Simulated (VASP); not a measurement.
Method: PBE GGA, VASP's PBE PAW potentials (set 64) (plane waves; VASP).

VASP input:

File KPOINTS:
```
K-points
0
gamma
  5 5 5
0 0 0
```

File POSCAR:
```
TlBr
1
    3.9999100000     0.0000000000     0.0000000000
    0.0000000000     3.9999100000     0.0000000000
    0.0000000000     0.0000000000     3.9999100000
Tl Br
1 1
Direct
  0.0000000000   0.0000000000   0.0000000000
  0.5000000000   0.5000000000   0.5000000000
```

### INCAR
```
! general
SYSTEM=TlBr
PREC  =Normal
ENCUT =500
LREAL =.FALSE.
LASPH =.TRUE.

! electronic loop
EDIFF =1E-8
NELM  =100
ALGO  =Normal

! smearing
ISMEAR=0
SIGMA =0.01

! functional
GGA   =PE

! output
LWAVE =.TRUE.
LCHARG=.FALSE.
```

POTCAR, in this order: Tl_d_GW Br_GW (PBE.64 set). Program: vasp_std.

### Question
Predict the energy per atom (σ→0).

### Answer

- energy per atom (σ→0) = -2.770 eV/atom

File OSZICAR:
```
...
DAV:  10    -0.553906305557E+01    0.77549E-04   -0.32901E-04   370   0.124E-01    0.163E-02
DAV:  11    -0.553905861806E+01    0.44375E-05   -0.11205E-04   377   0.111E-01    0.595E-03
DAV:  12    -0.553905873167E+01   -0.11360E-06   -0.84219E-06   377   0.184E-02    0.101E-03
DAV:  13    -0.553905887989E+01   -0.14822E-06   -0.13957E-07   349   0.469E-03    0.810E-04
DAV:  14    -0.553905894010E+01   -0.60209E-07   -0.39213E-07   425   0.389E-03    0.171E-04
DAV:  15    -0.553905892967E+01    0.10423E-07   -0.11966E-08   290   0.693E-04    0.870E-05
DAV:  16    -0.553905892686E+01    0.28144E-08   -0.12054E-09   192   0.330E-04
   1 F= -.55390589E+01 E0= -.55390589E+01  d E =0.000000E+00
```

The structure comes from a computed database's TlBr entry (Pm-3m); how it stands against other phases isn't given here. The cell was not relaxed at this level.
